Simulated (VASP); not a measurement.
# Ge in VASP: single point with HSE06

Aim: the single point of Ge with HSE06.

All numbers are computed with VASP 6.6.1; they aren't measurements. Logs are shortened: lines on timing, memory, paths and dates and some standing lists are left out, and cuts for length are marked.

## Step 1: The cell of the first run

The cell holds a slab with vacuum, 4 atoms: a = 3.991 Å, b = 3.991 Å, c = 22.028 Å, α = 90.00°, β = 90.00°, γ = 120.00°.

## Step 2: Single point, HSE06

The input, POSCAR:

```
Ge
1.0
    3.9908991526      0.0000000000      0.0000000000
   -1.9954495763      3.4562200501      0.0000000000
    0.0000000000      0.0000000000     22.0275784313
Ge
4
Direct
    0.6666666667      0.3333333333      0.4085787291
    0.3333333333      0.6666666667      0.4575692629
    0.6666666667      0.3333333333      0.5424307371
    0.3333333333      0.6666666667      0.5914212709
```

The input, INCAR.step1:

```
PREC = Accurate
ENCUT = 520
EDIFF = 1E-5
ISMEAR = -1
SIGMA = 0.02585
LREAL = False
LASPH = True
NELM = 80
ALGO = Normal
ISIF = 2
LWAVE = True
LDIPOL = True
IDIPOL = 3
DIPOL = 0.5 0.5 0.500
GGA = PE
EFIELD = 0.1
NBANDS = 36
LUSENCCL = False
```

The input, INCAR.step2:

```
PREC = Accurate
ENCUT = 520
EDIFF = 1E-6
ISMEAR = -1
SIGMA = 0.02585
LREAL = False
LASPH = True
NELM = 80
ALGO = Normal
ISIF = 2
LWAVE = False
LCHARG = True
LDIPOL = True
IDIPOL = 3
DIPOL = 0.5 0.5 0.500
GGA = PE
LHFCALC = True
HFSCREEN = 0.2079
PRECFOCK = Normal
LELF = True
LVHAR = True
LVACPOTAV = True
ISTART = 1
EFIELD = 0.1
NBANDS = 36
LUSENCCL = False
```

The input, KPOINTS:

```
regular mesh
0
Gamma
  6 6 1
```

Potentials or basis: VASP PAW PBE potentials, release 64 (Ge_d).

Command:

```
cat potpaw_PBE.64/Ge_d/POTCAR > POTCAR
cp INCAR.step1 INCAR
mpirun -np 1 vasp_std > vasp.out
cp INCAR.step2 INCAR
mpirun -np 1 vasp_std > vasp.out
```

OUTCAR:

```text
PREC = Accurate
   ENCUT = 520
   EDIFF = 1E-6
   ISMEAR = -1
   LREAL = False
   LASPH = True
   NELM = 80
   ISIF = 2
   GGA = PE
   LHFCALC = True
   HFSCREEN = 0.2079
   PRECFOCK = Normal
   ISTART = 1

 ion  position               nearest neighbor table
   1  0.667  0.333  0.409-   2 2.54   2 2.54   2 2.54
   2  0.333  0.667  0.458-   1 2.54   1 2.54   1 2.54
   3  0.667  0.333  0.542-   4 2.54   4 2.54   4 2.54
   4  0.333  0.667  0.591-   3 2.54   3 2.54   3 2.54

  LATTYP: Found a hexagonal cell.
 ALAT       =     3.9908991526
 C/A-ratio  =     5.5194525316

  Lattice vectors:

 A1 = (   3.9908991526,   0.0000000000,   0.0000000000)
 A2 = (  -1.9954495763,   3.4562200501,   0.0000000000)
 A3 = (   0.0000000000,   0.0000000000,  22.0275784313)

Analysis of symmetry for initial positions (statically):
=====================================================================
 Subroutine PRICEL returns:
 Original cell was already a primitive cell.

 Routine SETGRP: Setting up the symmetry group for a
 hexagonal supercell.

 Subroutine GETGRP returns: Found 12 space group operations
 (whereof 12 operations were pure point group operations)
 out of a pool of 24 trial point group operations.

The static configuration has the point symmetry D_3d.

Analysis of symmetry for dynamics (positions and initial velocities):
=====================================================================
 An external electric field (EFIELD) may reduce the allowed symmetry operations
 Subroutine PRICEL returns:
 Original cell was already a primitive cell.

 Routine SETGRP: Setting up the symmetry group for a
 hexagonal supercell.

 Subroutine GETGRP returns: Found  6 space group operations
 (whereof  6 operations were pure point group operations)
 out of a pool of 24 trial point group operations.

The dynamic configuration has the point symmetry C_3v.

 Subroutine INISYM returns: Found  6 space group operations
 (whereof  6 operations are pure point group operations),
 and found     1 'primitive' translations

----------------------------------------------------------------------------------------

                                     Primitive cell

  volume of cell :     303.8358

  direct lattice vectors                    reciprocal lattice vectors
     3.990899153  0.000000000  0.000000000     0.250570100  0.144666715 -0.000000000
    -1.995449576  3.456220050  0.000000000     0.000000000  0.289333429  0.000000000
     0.000000000  0.000000000 22.027578431     0.000000000 -0.000000000  0.045397637

  length of vectors
     3.990899153  3.990899153 22.027578431     0.289333429  0.289333429  0.045397637

  position of ions in fractional coordinates (direct lattice)
     0.666666667  0.333333333  0.408578729
     0.333333333  0.666666667  0.457569263
     0.666666667  0.333333333  0.542430737
     0.333333333  0.666666667  0.591421271

  ion indices of the primitive-cell ions
   primitive index   ion index
                 1           1
                 2           2
                 3           3
                 4           4

----------------------------------------------------------------------------------------

 KPOINTS: regular mesh

Automatic generation of k-mesh.
 Grid dimensions read from file:
 generate k-points for:    6    6    1

 Generating k-lattice:

  Cartesian coordinates                     Fractional coordinates (reciprocal lattice)
     0.041761683  0.024111119 -0.000000000     0.166666667  0.000000000  0.000000000
     0.000000000  0.048222238  0.000000000     0.000000000  0.166666667  0.000000000
     0.000000000 -0.000000000  0.045397637     0.000000000  0.000000000  1.000000000

  Length of vectors
     0.048222238  0.048222238  0.045397637

  Shift w.r.t. Gamma in fractional coordinates (k-lattice)
     0.000000000  0.000000000  0.000000000

 Subroutine IBZKPT returns following result:
 ===========================================

 Found      7 irreducible k-points:

 Following reciprocal coordinates:
            Coordinates               Weight
  0.000000  0.000000  0.000000      1.000000
  0.166667  0.000000  0.000000      6.000000
  0.333333  0.000000  0.000000      6.000000
  0.500000  0.000000  0.000000      3.000000
  0.166667  0.166667  0.000000      6.000000
  0.333333  0.166667  0.000000     12.000000
  0.333333  0.333333  0.000000      2.000000
   k-points           NKPTS =      7   k-points in BZ     NKDIM =     36   number of bands    NBANDS=     36
   number of dos      NEDOS =    301   number of ions     NIONS =      4
   total plane-waves  NPLWV = 151200
   dimension x,y,z NGX =    30 NGY =   30 NGZ =  168
   dimension x,y,z NGXF=    60 NGYF=   60 NGZF=  336
   ions per type =               4
   NGX,Y,Z   is equivalent  to a cutoff of  12.50, 12.50, 12.68 a.u.
   NGXF,Y,Z  is equivalent  to a cutoff of  24.99, 24.99, 25.36 a.u.
 SYSTEM =  unknown system
   PREC   = accura    normal or accurate (medium, high low for compatibility)
   ISTART =      1    job   : 0-new  1-cont  2-samecut
   ICHARG =      0    charge: 1-file 2-atom 10-const
   ISPIN  =      1    spin polarized calculation?
   LNONCOLLINEAR =      F non collinear calculations
   LSORBIT =      F    spin-orbit coupling
   LASPH  =      T    aspherical Exc in radial PAW
   ENCUT  =  520.0 eV  38.22 Ry    6.18 a.u.   7.42  7.42 40.96*2*pi/ulx,y,z
   NELM   =     80;   NELMIN=  2; NELMDL=  0     # of ELM steps
   EDIFF  = 0.1E-05   stopping-criterion for ELM
   LREAL  =      F    real-space projection
   EDIFFG = 0.1E-04   stopping-criterion for IOM
   NSW    =      0    number of steps for IOM
   IBRION =     -1    ionic relax: 0-MD 1-quasi-New 2-CG
   NFREE  =      0    steps in history (QN), initial steepest desc. (CG)
   ISIF   =      2    stress and relaxation
   ISYM   =      3    0-nonsym 1-usesym 2-fastsym
   POTIM  = 0.5000    time-step for ionic-motion
   TEBEG  =    0.0;   TEEND  =   0.0 temperature during run
   PSTRESS=    0.0 pullay stress
   NELECT =      56.0000    total number of electrons
   NUPDOWN=      -1.0000    fix difference up-down
   EMIN   =  10.00;   EMAX   =-10.00  energy-range for DOS
   EFERMI =   0.00;   METHOD = LEGACY
   ISMEAR =    -1;   SIGMA  =   0.03  broadening in eV -4-tet -1-fermi 0-gaus
   EFERMI_NEDOS =   21; number of points for ismear=-14 and -15
   IALGO  =     38    algorithm
   IMIX   =      1    mixing-type and parameters
     AMIX     =   0.40;   BMIX     =  1.00
     AMIX_MAG =   1.60;   BMIX_MAG =  1.00
  volume/ion in A,a.u.               =      75.96       512.60
  Fermi-wavevector in a.u.,A,eV,Ry     =   0.931661  1.760584 11.809749  0.867992
  Thomas-Fermi vector in A             =   2.058178
   LORBIT       =      0    0 simple, 1 ext, 2 COOP (PROOUT), +10 PAW based schemes
   GGA     = PE    functional components
   LHFCALC =     T    Hartree Fock is set to
   PRECFOCK=normal    Normal, Fast or Accurate (Low or Medium for compatibility)
   ENCUT4O =  -1.0   cutoff for four orbital integrals eV
   NKREDX  =     1    reduce k-point grid by
   NKREDY  =     1    reduce k-point grid by
   NKREDZ  =     1    reduce k-point grid by
   AEXX    =    0.2500 exact exchange contribution
   HFSCREEN=    0.2079 screening length (either q_TF or 0.3 A-1)
   HFSCREENC=   0.2079 screening length for correlation (either q_TF or 0.3 A-1)
   ENCUTFOCK=  -1.0 apply spherical cutoff to Coloumb kernel
   IVDW    =     0    specifies the selected vdW correction
   LEPSILON=     F    determine dielectric tensor
   LRPA    =     F    only Hartree local field effects (RPA)
 non-spin polarized calculation
  energy-cutoff  :      520.00
  volume of cell :      303.84
 maximum number of plane-waves:      8247
 NGX is ok and might be reduce to    30
  NGX = 24; NGY = 24; NGZ =126

 number of electron      56.0000053 magnetization

 dipolmoment           0.000000      0.000000      0.051004 electrons x Angstroem

 Free energy of the ion-electron system (eV)
  ---------------------------------------------------
  ext. energy  EPLUGINS =         0.00000000
  ---------------------------------------------------
  free energy    TOTEN  =       -19.44151480 eV

  energy without entropy =      -19.43408038  energy(sigma->0) =      -19.43779759

 E-fermi :  -1.6561     XC(G=0):  -2.9760

 val. band max:       -1.6700410255   @ k =   0.1667   0.0000   0.0000
 cond. band min:      -1.5754164874   @ k =   0.3333   0.0000   0.0000
 fundamental gap:      0.0946245381
 Fermi energy:        -1.6561005067

 k-point     1 :       0.0000    0.0000    0.0000
  band No.  band energies     occupation
      1     -29.8333      2.00000
      2     -29.8333      2.00000
      3     -29.8301      2.00000
      4     -29.8282      2.00000
      5     -29.8282      2.00000
      6     -29.7841      2.00000
[... 28 lines left out ...]
     35       2.8503      0.00000
     36       2.8503      0.00000

 k-point     2 :       0.1667    0.0000    0.0000
  band No.  band energies     occupation
      1     -29.8352      2.00000
      2     -29.8351      2.00000
      3     -29.8270      2.00000
      4     -29.8212      2.00000
      5     -29.8184      2.00000
      6     -29.7866      2.00000
[... 28 lines left out ...]
     35       3.0596      0.00000
     36       3.3201      0.00000

 k-point     3 :       0.3333    0.0000    0.0000
  band No.  band energies     occupation
      1     -29.8328      2.00000
      2     -29.8289      2.00000
      3     -29.8204      2.00000
      4     -29.8137      2.00000
      5     -29.8066      2.00000
      6     -29.7922      2.00000
[... 28 lines left out ...]
     35       3.9518      0.00000
     36       4.3423      0.00000

 k-point     4 :       0.5000    0.0000    0.0000
  band No.  band energies     occupation
      1     -29.8303      2.00000
      2     -29.8229      2.00000
      3     -29.8152      2.00000
      4     -29.8116      2.00000
      5     -29.8058      2.00000
      6     -29.7934      2.00000
[... 28 lines left out ...]
     35       4.2055      0.00000
     36       5.4979      0.00000

 k-point     5 :       0.1667    0.1667    0.0000
  band No.  band energies     occupation
      1     -29.8338      2.00000
      2     -29.8314      2.00000
      3     -29.8230      2.00000
      4     -29.8135      2.00000
      5     -29.8092      2.00000
      6     -29.7914      2.00000
[... 28 lines left out ...]
     35       3.4800      0.00000
     36       3.9955      0.00000

 k-point     6 :       0.3333    0.1667    0.0000
  band No.  band energies     occupation
      1     -29.8321      2.00000
      2     -29.8224      2.00000
      3     -29.8151      2.00000
      4     -29.8099      2.00000
      5     -29.8048      2.00000
      6     -29.7964      2.00000
[... 28 lines left out ...]
     35       4.6424      0.00000
     36       5.0631      0.00000

 k-point     7 :       0.3333    0.3333    0.0000
  band No.  band energies     occupation
      1     -29.8327      2.00000
      2     -29.8151      2.00000
      3     -29.8118      2.00000
      4     -29.8065      2.00000
      5     -29.8051      2.00000
      6     -29.8033      2.00000
[... 28 lines left out ...]
     35       5.0868      0.00000
     36       5.1756      0.00000

------------------------ aborting loop because EDIFF is reached ----------------------------------------

  FORCE on cell =-STRESS in cart. coord.  units (eV):
  Direction    XX          YY          ZZ          XY          YZ          ZX
  --------------------------------------------------------------------------------------
  -------------------------------------------------------------------------------------
  Total       -0.3864468     -0.3864468     -1.4868093     -0.0000000      0.0000000      0.0000000
  in kB       -2.0377994     -2.0377994     -7.8401968     -0.0000000      0.0000000      0.0000000
  external PRESSURE =      -3.9719319 kB  Pullay stress =       0.0000000 kB

 VOLUME and BASIS-vectors are now :
 -----------------------------------------------------------------------------
  energy-cutoff  :      520.00
  volume of cell :      303.84
      direct lattice vectors                 reciprocal lattice vectors
     3.990899153  0.000000000  0.000000000     0.250570100  0.144666715 -0.000000000
    -1.995449576  3.456220050  0.000000000     0.000000000  0.289333429  0.000000000
     0.000000000  0.000000000 22.027578431     0.000000000 -0.000000000  0.045397637

 POSITION                                       TOTAL-FORCE (eV/Angst)
 -----------------------------------------------------------------------------------
      1.99545      1.15207      9.00000        -0.000000      0.000000      0.412036
     -0.00000      2.30415     10.07914         0.000000      0.000000     -0.086314
      1.99545      1.15207     11.94844         0.000000     -0.000000      0.082065
     -0.00000      2.30415     13.02758        -0.000000     -0.000000     -0.407787
 -----------------------------------------------------------------------------------
    total drift:                               -0.000005      0.000002      0.000066

  FREE ENERGIE OF THE ION-ELECTRON SYSTEM (eV)
  ---------------------------------------------------
  free  energy   TOTEN  =       -19.4415148026 eV

  energy  without entropy=      -19.4340803817  energy(sigma->0) =      -19.43779759
```

Wall time 23 min (1 × NVIDIA H100 80GB with 1 thread of AMD EPYC 7R13 (Zen 3), shared host); peak memory 1.4 GiB.

Results:

| Quantity | Value |
| --- | --- |
| Free energy | -19.4415 eV |
| Largest force | 0.412 eV/Å |
| Band gap on the k mesh | zero (bands 28 and 29 overlap by 0.98 eV) |

Forces on the atoms (eV/Å):
```
Ge   0.000  0.000  0.412
Ge   0.000  0.000 -0.086
Ge   0.000  0.000  0.082
Ge   0.000  0.000 -0.408
```

Caveat: the PAW data sets were made with another functional, which shifts forces and pressure a little.
